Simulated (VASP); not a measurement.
Band gaps of CdS (zinc blende) from VASP (PAW), without and with spin-orbit coupling. Semilocal levels are at their own relaxed cell, hybrids and mBJ at PBE's; 0.00 means no gap at that level.

The cell of the PBE run:

```
CdS
1.0
    0.00000     2.96052     2.96052
    2.96052     0.00000     2.96052
    2.96052     2.96052     0.00000
Cd S
1 1
Direct
  0.00000   0.00000   0.00000
  0.25000   0.25000   0.25000
```

| level | gap without SOC (eV) | gap with SOC (eV) | shift (eV) |
|---|---|---|---|
| PBE | 1.05 | ___ | ___ |
| PBEsol | 1.01 | ___ | ___ |

Question: Complete the blanks.

Answer: 
- PBEsol, gap with SOC (eV): 1.00
- PBEsol, shift (eV): -0.01
- PBE, gap with SOC (eV): 1.03
- PBE, shift (eV): -0.02

Only levels that ran to the end are used. Left out are those held back, those with too coarse a band path, GW runs whose mesh misses a band edge, hybrids' fits of cells that aren't cubic and levels without matching references; a question may draw on a part of the rest.

The compound is CdS in the zinc blende structure, a metastable form; wurtzite is the usual one.
